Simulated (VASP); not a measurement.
# CdBr2 (P6/mmm) in VASP: further runs

The runs below take CdBr2 through single point, relaxation of cell and atoms, with PBE.

Everything below comes from runs of VASP 6.6.1. Logs are shortened: lines on timing, memory, paths and dates and some standing lists are left out, and cuts for length are marked.

### 1 The cell of the first run

Symmetry: P6/mmm, No. 191, hexagonal system. The conventional cell has a = 5.027 Å, b = 5.027 Å, c = 8.955 Å, α = 90.00°, β = 90.00°, γ = 120.00°. Cd (site symmetry 6/mmm) has 2 Br at 2.40 Å within 3.2 Å. Within 3.2 Å of Br (site symmetry 6mm) lie 1 Cd at 2.40 Å.

The cell was generated, and may not be a known phase.

### 2 Single point, PBE

File INCAR:

```
PREC = Accurate ; ENCUT = 540
EDIFF = 1E-6 ; ISMEAR = 0
SIGMA = 0.1 ; LREAL = F
LASPH = T ; NELM = 120
ALGO = Normal ; ISIF = 2
LWAVE = F ; LCHARG = F
GGA = PE ; NBANDS = 24
GGA_COMPAT = F
```

File KPOINTS:

```
regular mesh
0
Gamma
  6 6 2
```

File POSCAR:

```
CdBr2
1.0
    5.0272997797      0.0000000000      0.0000000000
   -2.5136498899      4.3537693217      0.0000000000
    0.0000000000      0.0000000000      8.9545808961
Cd Br
1 2
Direct
    0.0000000000      0.0000000000      0.5000000000
    0.0000000000      0.0000000000      0.2320421513
    0.0000000000      0.0000000000      0.7679578487
```

Potentials or basis: VASP PAW PBE potentials, release 64 (Cd_sv_GW, Br).

Run with:

```
cat potpaw_PBE.64/Cd_sv_GW/POTCAR potpaw_PBE.64/Br/POTCAR > POTCAR
mpirun -np 1 vasp_std > vasp.out
```

OUTCAR:

```text
PREC = Accurate
   ENCUT = 540
   EDIFF = 1E-6
   ISMEAR = 0
   LREAL = F
   LASPH = T
   NELM = 120
   ISIF = 2
   GGA = PE

 ion  position               nearest neighbor table
   1  0.000  0.000  0.500-   2 2.40   3 2.40
   2  0.000  0.000  0.232-   1 2.40
   3  0.000  0.000  0.768-   1 2.40

  LATTYP: Found a hexagonal cell.
 ALAT       =     5.0272997797
 C/A-ratio  =     1.7811909551

  Lattice vectors:

 A1 = (   5.0272997797,   0.0000000000,   0.0000000000)
 A2 = (  -2.5136498899,   4.3537693217,   0.0000000000)
 A3 = (   0.0000000000,   0.0000000000,   8.9545808961)

Analysis of symmetry for initial positions (statically):
=====================================================================
 Subroutine PRICEL returns:
 Original cell was already a primitive cell.

 Routine SETGRP: Setting up the symmetry group for a
 hexagonal supercell.

 Subroutine GETGRP returns: Found 24 space group operations
 (whereof 24 operations were pure point group operations)
 out of a pool of 24 trial point group operations.

The static configuration has the point symmetry D_6h.

Analysis of symmetry for dynamics (positions and initial velocities):
=====================================================================
 Subroutine PRICEL returns:
 Original cell was already a primitive cell.

 Routine SETGRP: Setting up the symmetry group for a
 hexagonal supercell.

 Subroutine GETGRP returns: Found 24 space group operations
 (whereof 24 operations were pure point group operations)
 out of a pool of 24 trial point group operations.

The dynamic configuration has the point symmetry D_6h.

 Subroutine INISYM returns: Found 24 space group operations
 (whereof 24 operations are pure point group operations),
 and found     1 'primitive' translations

----------------------------------------------------------------------------------------

                                     Primitive cell

  volume of cell :     195.9952

  direct lattice vectors                    reciprocal lattice vectors
     5.027299780  0.000000000  0.000000000     0.198913939  0.114843016  0.000000000
    -2.513649890  4.353769322  0.000000000     0.000000000  0.229686032  0.000000000
     0.000000000  0.000000000  8.954580896     0.000000000  0.000000000  0.111674685

  length of vectors
     5.027299780  5.027299780  8.954580896     0.229686032  0.229686032  0.111674685

  position of ions in fractional coordinates (direct lattice)
     0.000000000  0.000000000  0.500000000
     0.000000000  0.000000000  0.232042151
     0.000000000  0.000000000  0.767957849

  ion indices of the primitive-cell ions
   primitive index   ion index
                 1           1
                 2           2
                 3           3

----------------------------------------------------------------------------------------

 KPOINTS: regular mesh

Automatic generation of k-mesh.
 Grid dimensions read from file:
 generate k-points for:    6    6    2

 Generating k-lattice:

  Cartesian coordinates                     Fractional coordinates (reciprocal lattice)
     0.033152323  0.019140503  0.000000000     0.166666667  0.000000000  0.000000000
     0.000000000  0.038281005  0.000000000     0.000000000  0.166666667  0.000000000
     0.000000000  0.000000000  0.055837342     0.000000000  0.000000000  0.500000000

  Length of vectors
     0.038281005  0.038281005  0.055837342

  Shift w.r.t. Gamma in fractional coordinates (k-lattice)
     0.000000000  0.000000000  0.000000000

 Subroutine IBZKPT returns following result:
 ===========================================

 Found     14 irreducible k-points:

 Following reciprocal coordinates:
            Coordinates               Weight
  0.000000  0.000000  0.000000      1.000000
  0.166667 -0.000000  0.000000      6.000000
  0.333333  0.000000  0.000000      6.000000
  0.500000  0.000000  0.000000      3.000000
  0.166667  0.166667  0.000000      6.000000
  0.333333  0.166667  0.000000     12.000000
  0.333333  0.333333  0.000000      2.000000
  0.000000  0.000000  0.500000      1.000000
  0.166667 -0.000000  0.500000      6.000000
  0.333333  0.000000  0.500000      6.000000
  0.500000  0.000000  0.500000      3.000000
  0.166667  0.166667  0.500000      6.000000
  0.333333  0.166667  0.500000     12.000000
  0.333333  0.333333  0.500000      2.000000
   k-points           NKPTS =     14   k-points in BZ     NKDIM =     14   number of bands    NBANDS=     24
   number of dos      NEDOS =    301   number of ions     NIONS =      3
   total plane-waves  NPLWV = 112000
   dimension x,y,z NGX =    40 NGY =   40 NGZ =   70
   dimension x,y,z NGXF=    80 NGYF=   80 NGZF=  140
   ions per type =               1   2
   NGX,Y,Z   is equivalent  to a cutoff of  13.23, 13.23, 13.00 a.u.
   NGXF,Y,Z  is equivalent  to a cutoff of  26.45, 26.45, 25.99 a.u.
 SYSTEM =  unknown system
   PREC   = accura    normal or accurate (medium, high low for compatibility)
[... 38 lines left out ...]
   LRPA    =     F    only Hartree local field effects (RPA)
 non-spin polarized calculation
 Gauss-broadening in eV      SIGMA  =   0.10
  energy-cutoff  :      540.00
  volume of cell :      196.00
 maximum number of plane-waves:      5661
 NGX is ok and might be reduce to    40
   NGX = 19   NGY = 19   NGZ = 33

 number of electron      33.9999999 magnetization

 Free energy of the ion-electron system (eV)
  ---------------------------------------------------
  ext. energy  EPLUGINS =         0.00000000
  ---------------------------------------------------
  free energy    TOTEN  =        -5.67770117 eV

  energy without entropy =       -5.67770117  energy(sigma->0) =       -5.67770117

 E-fermi :  -2.9053     XC(G=0):  -5.3717

 val. band max:       -3.6141073886   @ k =   0.0000   0.0000   0.0000
 cond. band min:      -0.7917747612   @ k =   0.0000   0.0000   0.0000
 fundamental gap:      2.8223326274
 Fermi energy:        -2.9053233707

 k-point     1 :       0.0000    0.0000    0.0000
  band No.  band energies     occupation
      1    -104.9924      2.00000
      2     -66.0676      2.00000
      3     -66.0676      2.00000
      4     -66.0240      2.00000
      5     -16.7140      2.00000
      6     -16.3746      2.00000
[... 16 lines left out ...]
     23       4.5597      0.00000
     24       6.0333      0.00000

 k-point     2 :       0.1667   -0.0000    0.0000
  band No.  band energies     occupation
      1    -104.9924      2.00000
      2     -66.0674      2.00000
      3     -66.0673      2.00000
      4     -66.0237      2.00000
      5     -16.7095      2.00000
      6     -16.3700      2.00000
[... 16 lines left out ...]
     23       4.9984      0.00000
     24       5.6500      0.00000

 k-point     3 :       0.3333    0.0000    0.0000
  band No.  band energies     occupation
      1    -104.9923      2.00000
      2     -66.0674      2.00000
      3     -66.0672      2.00000
      4     -66.0237      2.00000
      5     -16.7004      2.00000
      6     -16.3607      2.00000
[... 16 lines left out ...]
     23       4.5362      0.00000
     24       6.0172      0.00000

 k-point     4 :       0.5000    0.0000    0.0000
  band No.  band energies     occupation
      1    -104.9923      2.00000
      2     -66.0672      2.00000
      3     -66.0670      2.00000
      4     -66.0236      2.00000
      5     -16.6958      2.00000
      6     -16.3560      2.00000
[... 16 lines left out ...]
     23       4.8070      0.00000
     24       5.8166      0.00000

 k-point     5 :       0.1667    0.1667    0.0000
  band No.  band energies     occupation
      1    -104.9923      2.00000
      2     -66.0672      2.00000
      3     -66.0671      2.00000
      4     -66.0236      2.00000
      5     -16.7026      2.00000
      6     -16.3630      2.00000
[... 181 lines left out ...]
 k-point    12 :       0.1667    0.1667    0.5000
  band No.  band energies     occupation
      1    -104.9923      2.00000
      2     -66.0673      2.00000
      3     -66.0672      2.00000
      4     -66.0238      2.00000
      5     -16.6776      2.00000
      6     -16.3933      2.00000
[... 16 lines left out ...]
     23       5.3304      0.00000
     24       5.4037      0.00000

 k-point    13 :       0.3333    0.1667    0.5000
  band No.  band energies     occupation
      1    -104.9923      2.00000
      2     -66.0673      2.00000
      3     -66.0671      2.00000
      4     -66.0237      2.00000
      5     -16.6710      2.00000
      6     -16.3860      2.00000
[... 16 lines left out ...]
     23       5.0100      0.00000
     24       5.6490      0.00000

 k-point    14 :       0.3333    0.3333    0.5000
  band No.  band energies     occupation
      1    -104.9924      2.00000
      2     -66.0673      2.00000
      3     -66.0673      2.00000
      4     -66.0238      2.00000
      5     -16.6688      2.00000
      6     -16.3836      2.00000
[... 16 lines left out ...]
     23       5.2862      0.00000
     24       5.9524      0.00000

------------------------ aborting loop because EDIFF is reached ----------------------------------------

  FORCE on cell =-STRESS in cart. coord.  units (eV):
  Direction    XX          YY          ZZ          XY          YZ          ZX
  --------------------------------------------------------------------------------------
  -------------------------------------------------------------------------------------
  Total       -0.0961836     -0.0961836     -0.2404045      0.0000000      0.0000000      0.0000000
  in kB       -0.7862595     -0.7862595     -1.9652041      0.0000000      0.0000000      0.0000000
  external PRESSURE =      -1.1792411 kB  Pullay stress =       0.0000000 kB

 VOLUME and BASIS-vectors are now :
 -----------------------------------------------------------------------------
  energy-cutoff  :      540.00
  volume of cell :      196.00
      direct lattice vectors                 reciprocal lattice vectors
     5.027299780  0.000000000  0.000000000     0.198913939  0.114843016  0.000000000
    -2.513649890  4.353769322  0.000000000     0.000000000  0.229686032  0.000000000
     0.000000000  0.000000000  8.954580896     0.000000000  0.000000000  0.111674685

 POSITION                                       TOTAL-FORCE (eV/Angst)
 -----------------------------------------------------------------------------------
      0.00000      0.00000      4.47729        -0.000000     -0.000000      0.000000
      0.00000      0.00000      2.07784         0.000000     -0.000000     -0.009644
      0.00000      0.00000      6.87674        -0.000000      0.000000      0.009644
 -----------------------------------------------------------------------------------
    total drift:                               -0.000000     -0.000000      0.000000

  FREE ENERGIE OF THE ION-ELECTRON SYSTEM (eV)
  ---------------------------------------------------
  free  energy   TOTEN  =        -5.6777011664 eV

  energy  without entropy=       -5.6777011664  energy(sigma->0) =       -5.67770117
```

It took 70 s on 1 thread of Intel Xeon 6975P-C (Granite Rapids), shared host; peak memory 0.36 GiB.

What came out:

```yaml
Free_energy: -5.6777 eV
Pressure: -0.1 GPa
Largest_force: 0.010 eV/Å
Band_gap_on_the_k_mesh: 2.82 eV
```

Forces on the atoms (eV/Å):
```
Cd   0.000  0.000  0.000
Br   0.000  0.000 -0.010
Br   0.000  0.000  0.010
```

Stress tensor (GPa, compression positive):
```
-0.08  0.00  0.00
 0.00 -0.08  0.00
 0.00  0.00 -0.20
```

Caveat: this functional lacks dispersion, which binds layers or chains, so the pressure and a relaxed spacing across them are unreliable.

### 3 Relaxation of cell and atoms, PBE

This run uses another cell than the first one, of 33.78 Å³/atom.

File INCAR:

```
SYSTEM = CdBr2
  PREC = Accurate
  ENCUT = 540
  EDIFF = 1E-7
  ISMEAR = 0
  SIGMA = 0.1
  LREAL = .False.
  LASPH = .True.
  NELM = 120
  ALGO = Normal
  ISIF = 3
  LWAVE = .False.
  LCHARG = .False.
  GGA = PE
  IBRION = 2
  NSW = 90
  EDIFFG = -0.04
  GGA_COMPAT = .False.
  NELMIN = 4
```

File KPOINTS:

```
regular mesh
0
Gamma
  6 6 2
  0 0 0
```

File POSCAR:

```
CdBr2
1.0
    3.9322937400      0.0000000000      0.0000000000
   -1.9661468700      3.4054662700      0.0000000000
    0.0000000000      0.0000000000      7.5681678800
Cd Br
1 2
Direct
    0.0000000000      0.0000000000      0.5000000000
    0.0000000000      0.0000000000      0.2031152700
    0.0000000000      0.0000000000      0.7968847300
```

Potentials or basis: VASP PAW PBE potentials, release 64 (Cd_sv_GW, Br).

Run with:

```
cat potpaw_PBE.64/Cd_sv_GW/POTCAR potpaw_PBE.64/Br/POTCAR > POTCAR
mpirun -np 1 vasp_std > vasp.out
```

Run time: 7.1 min. Hardware: 1 thread of AMD EPYC 7R43 (Zen 3), shared host; peak memory 0.22 GiB.

Results (log left out):

```
Free energy                           : -5.4765 eV
Relaxed volume                        : 56.13 Å³/atom
Relaxed cell                          : a = 4.728 Å, b = 4.728 Å, c = 8.699 Å, α = 90.00°, β = 90.00°, γ = 120.00°
Space group after relaxing (to 0.1 Å) : P6/mmm (No. 191)
Energy gained by relaxing             : 224.1 meV/atom
Ionic steps                           : 11
Pressure after relaxing               : 0.0 GPa
Largest force after relaxing          : 0.036 eV/Å
Band gap on the k mesh                : 2.49 eV
```

Forces in eV/Å, atoms in the order of the input:
```
Cd   0.000  0.000  0.000
Br   0.000  0.000  0.036
Br   0.000  0.000 -0.036
```

Stress tensor (GPa, compression positive):
```
 0.10  0.00  0.00
 0.00  0.10  0.00
 0.00  0.00 -0.11
```

Step by step:
```csv
step,energy change (eV),largest force (eV/Å),pressure (GPa),volume (Å³)
1,0.0000,1.9373,8.56,101.35
2,0.7840,1.7196,-4.13,128.91
3,-0.3879,0.8344,0.57,109.68
4,-0.3968,0.6490,1.15,108.75
5,-0.3978,0.5605,1.42,108.34
6,-0.4638,0.4549,0.99,113.31
7,-0.5795,0.1818,0.43,129.10
8,-0.6631,0.2915,0.59,164.66
9,-0.4468,1.2454,-2.48,188.80
10,-0.6721,0.0705,-0.03,168.80
11,-0.6722,0.0362,0.03,168.38
```

Final structure:
```yaml
crystal:
  lattice:
    - [4.72775, 0.00000, 0.00000]
    - [-2.36388, 4.09435, 0.00000]
    - [0.00000, 0.00000, 8.69885]
  atoms:
    - { symbol: Cd, position: [0.00000, 0.00000, 0.50000] }
    - { symbol: Br, position: [0.00000, 0.00000, 0.22401] }
    - { symbol: Br, position: [0.00000, 0.00000, 0.77599] }
```

Levels at points of the mesh, in eV from the valence-band top:
```tsv
k point	band 14	band 15	band 16	band 17	band 18	band 19	band 20	band 21
(0.00, 0.00, 0.00)	-0.40	-0.40	0.00	0.00	2.49	6.69	6.88	7.07
(0.50, 0.00, 0.00)	-1.12	-0.55	-0.55	-0.12	3.49	3.80	6.21	7.59
(0.00, 0.00, 0.50)	-0.32	-0.32	-0.08	-0.08	3.19	5.81	7.17	7.48
(0.50, 0.00, 0.50)	-1.01	-0.69	-0.47	-0.22	3.90	4.16	6.30	7.70
```

Caveat: the volume moved by over 15 % at a fixed basis, so the end points are rough; this functional lacks dispersion, which binds layers or chains, so the pressure and a relaxed spacing across them are unreliable.

### 4 Relaxation of cell and atoms, PBE

File INCAR:

```
PREC = Accurate ; ENCUT = 540
EDIFF = 1E-7 ; ISMEAR = 0
SIGMA = 0.02 ; LREAL = F
LASPH = T ; NELM = 120
ALGO = Normal ; ISIF = 3
LWAVE = F ; LCHARG = F
GGA = PE ; IBRION = 2
NSW = 100 ; EDIFFG = -0.01
GGA_COMPAT = F ; NELMIN = 4
```

File KPOINTS:

```
Automatic mesh
0
Gamma
  6 6 4
```

File POSCAR:

```
CdBr2
1.0
    5.0272997797      0.0000000000      0.0000000000
   -2.5136498899      4.3537693217      0.0000000000
    0.0000000000      0.0000000000      8.9545808961
Cd Br
1 2
Direct
    0.0000000000      0.0000000000      0.5000000000
    0.0000000000      0.0000000000      0.2320421513
    0.0000000000      0.0000000000      0.7679578487
```

Run with:

```
cat potpaw_PBE.64/Cd_sv_GW/POTCAR potpaw_PBE.64/Br/POTCAR > POTCAR
mpirun -np 1 vasp_std > vasp.out
```

Run time: 14 min. Hardware: 1 thread of Intel Xeon 6975P-C (Granite Rapids), shared host; peak memory 0.43 GiB.

Results (log left out):

| Item | Value |
| --- | --- |
| Free energy | -5.6897 eV |
| Relaxed volume | 60.55 Å³/atom |
| Relaxed cell | a = 4.938 Å, b = 4.938 Å, c = 8.603 Å, α = 90.00°, β = 90.00°, γ = 120.00° |
| Space group after relaxing (to 0.1 Å) | P6/mmm (No. 191) |
| Energy gained by relaxing | 3.1 meV/atom |
| Ionic steps | 21 |
| Pressure after relaxing | 0.0 GPa |
| Largest force after relaxing | 0.007 eV/Å |
| Band gap on the k mesh | 2.66 eV |

Forces in eV/Å, atoms in the order of the input:
```
Cd   0.000  0.000  0.000
Br   0.000  0.000 -0.007
Br   0.000  0.000  0.007
```

Step by step:
| step | energy change (eV) | largest force (eV/Å) | pressure (GPa) | volume (Å³) |
| --- | --- | --- | --- | --- |
| 1 | 0.0000 | 0.0190 | -0.12 | 196.00 |
| 2 | -0.0004 | 0.1304 | 0.03 | 194.56 |
| 3 | -0.0005 | 0.0919 | -0.02 | 195.05 |
| 4 | -0.0012 | 0.0877 | -0.02 | 194.21 |
| 5 | -0.0030 | 0.0745 | -0.01 | 191.71 |
| 6 | -0.0056 | 0.0474 | 0.00 | 186.78 |
| 7 | -0.0059 | 0.0007 | 0.03 | 177.17 |
| 8 | -0.0066 | 0.0224 | 0.02 | 181.43 |
| 9 | -0.0070 | 0.0646 | 0.08 | 180.88 |
| 10 | -0.0070 | 0.0846 | 0.12 | 180.63 |
| 11 | -0.0071 | 0.0829 | 0.11 | 180.61 |
| 12 | -0.0073 | 0.0789 | 0.11 | 180.53 |
| 13 | -0.0077 | 0.0706 | 0.10 | 180.38 |
| 14 | -0.0084 | 0.0543 | 0.09 | 180.07 |
| 15 | -0.0090 | 0.0232 | 0.07 | 179.44 |
| 16 | -0.0090 | 0.0170 | 0.07 | 179.31 |
| 17 | -0.0091 | 0.0084 | 0.03 | 179.65 |
| 18 | -0.0091 | 0.0121 | 0.02 | 179.70 |
| 19 | -0.0092 | 0.0100 | 0.02 | 179.90 |
| 20 | -0.0093 | 0.0047 | 0.02 | 180.48 |
| 21 | -0.0094 | 0.0066 | 0.02 | 181.66 |

Final structure:
```cif
data_structure
_symmetry_space_group_name_H-M 'P 1'
_symmetry_Int_Tables_number 1
_cell_length_a 4.9377
_cell_length_b 4.9377
_cell_length_c 8.6033
_cell_angle_alpha 90.000
_cell_angle_beta 90.000
_cell_angle_gamma 120.000
_cell_volume 181.66
loop_
_atom_site_label
_atom_site_type_symbol
_atom_site_fract_x
_atom_site_fract_y
_atom_site_fract_z
_atom_site_occupancy
Cd1 Cd 0.00000 0.00000 0.50000 1
Br1 Br 0.00000 0.00000 0.22121 1
Br2 Br 0.00000 0.00000 0.77879 1
```

Levels at points of the mesh, in eV from the valence-band top:
| k point | band 14 | band 15 | band 16 | band 17 | band 18 | band 19 | band 20 | band 21 |
| --- | --- | --- | --- | --- | --- | --- | --- | --- |
| (0.00, 0.00, 0.00) | -0.43 | -0.43 | 0.00 | 0.00 | 2.66 | 6.77 | 6.81 | 6.81 |
| (0.50, 0.00, 0.00) | -0.97 | -0.54 | -0.41 | -0.09 | 3.51 | 4.04 | 6.10 | 7.51 |
| (0.00, 0.00, 0.50) | -0.34 | -0.34 | -0.11 | -0.11 | 3.40 | 5.86 | 6.92 | 6.92 |
| (0.50, 0.00, 0.50) | -0.85 | -0.56 | -0.45 | -0.20 | 4.15 | 4.26 | 6.20 | 7.68 |

Caveat: this functional lacks dispersion, which binds layers or chains, so the pressure and a relaxed spacing across them are unreliable.

### 5 Summary

```csv
task,cell,k mesh,smearing,gap on the mesh (eV),pressure (GPa),relaxed volume (Å³/atom),largest force (eV/Å)
single point,"a = 5.027, b = 5.027, c = 8.955 Å, angles 90.0, 90.0, 120.0°, 3 atoms, atomic positions A",6 × 6 × 2,gaussian 0.1 eV,2.82,-0.1,-,0.01
relaxation of cell and atoms,"relaxed from a = 3.932, b = 3.932, c = 7.568 Å, angles 90.0, 90.0, 120.0°, 3 atoms, atomic positions B",6 × 6 × 2,gaussian 0.1 eV,2.49,0.0,56.13,0.04
relaxation of cell and atoms,"relaxed from a = 5.027, b = 5.027, c = 8.955 Å, angles 90.0, 90.0, 120.0°, 3 atoms, atomic positions A",6 × 6 × 4,gaussian 0.02 eV,2.66,0.0,60.55,0.01
```

Alike in all rows: level PBE; potentials or basis VASP PAW PBE potentials, release 64 (Cd_sv_GW, Br); no spin polarisation; cutoff (eV) 540.

Caveats: this functional lacks dispersion, which binds layers or chains, so the pressure and a relaxed spacing across them are unreliable; the volume moved by over 15 % at a fixed basis, so the end points are rough (at least some runs).

Total energies depend on the potentials used, so only differences within one code and one set of settings carry meaning.
